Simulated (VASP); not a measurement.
Consider the following.

```yaml
crystal:
  lattice:
    - [3.27600, 0.00000, 0.00000]
    - [-1.63800, 2.83710, 0.00000]
    - [0.00000, 0.00000, 17.97735]
  atoms:
    - { symbol: Re, position: [0.66667, 0.33333, 0.50000] }
    - { symbol: S, position: [0.33333, 0.66667, 0.41992] }
    - { symbol: S, position: [0.33333, 0.66667, 0.58008] }
```

Level of theory: PBEsol GGA, VASP's PBE PAW potentials (set 64) (plane waves; VASP). Run with 400 eV cut-off, 12×12×1 Γ-centred mesh, tetrahedra with Blöchl corrections, potentials Re S.

The cell holds a wide vacuum, so values per volume refer to the whole cell. The cores are frozen, which limits the accuracy of field gradients.

Problem. Give the principal components of the electric field gradient (V/Å²) and the asymmetry η at each nucleus.

Solution. 
| atom | Vxx | Vyy | Vzz | η |
|---|---|---|---|---|
| Re1 | 102.8 | 102.8 | -205.6 | 0.00 |
| S2 | 35.7 | 35.7 | -71.5 | 0.00 |
| S3 | 35.7 | 35.7 | -71.5 | 0.00 |

The cell is a hypothetical 2H (trigonal-prismatic) sheet of ReS2 with vacuum, run without spin polarisation. Real ReS2 has a distorted 1T structure of lower symmetry, so these gradients and the zero asymmetries don't carry over to it.
